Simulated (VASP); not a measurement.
A convergence study with VASP on MnO (space group no. 225 when undisturbed): a few settings are varied, all else stays as given below, so the limit is that of these other settings. One atom is moved off its site, so that forces are finite.

```
MnO
1.0
    4.41780     2.20890     2.20890
    2.20890     4.41780     2.20890
    2.20890     2.20890     4.41780
Mn O
2 2
Direct
  0.00327   0.00327   0.00327
  0.50000   0.50000   0.50000
  0.25000   0.25000   0.25000
  0.75000   0.75000   0.75000
```
Starting moments (μB, in the order of the record's atoms Mn Mn O O): 5.0 -5.0 0.0 0.0.

Calculation: PBE GGA + U (Dudarev), VASP's PBE PAW potentials (set 64) (plane waves; VASP). U on Mn d: 3.90 eV. Fermi–Dirac smearing of width SIGMA (eV), cutoff 400 eV, Γ-centred 9×9×9 k-mesh. E is the energy extrapolated to zero smearing.

```csv
setting,E (eV/atom),pressure (GPa),largest force (eV/Å),irreducible k-points
SIGMA = 0.5,-7.7430,2.95,0.565,85
SIGMA = 0.2,___,___,0.577,85
SIGMA = 0.1,-7.7628,2.87,0.577,85
SIGMA = 0.02,-7.7628,2.86,0.577,85
```

### Question
What belongs in the gaps?

### Answer

- SIGMA = 0.2, E (eV/atom): -7.7627
- SIGMA = 0.2, pressure (GPa): 2.89

Left out are rungs that failed or repeat a setting and relaxations that didn't move; long series are thinned to 24 rows.

The structure is a typed MnO crystal (space group no. 225). The cell was not relaxed at this level, it is distorted from the ideal structure. The spin order is the one that the start imposed; others were not tried in this run.
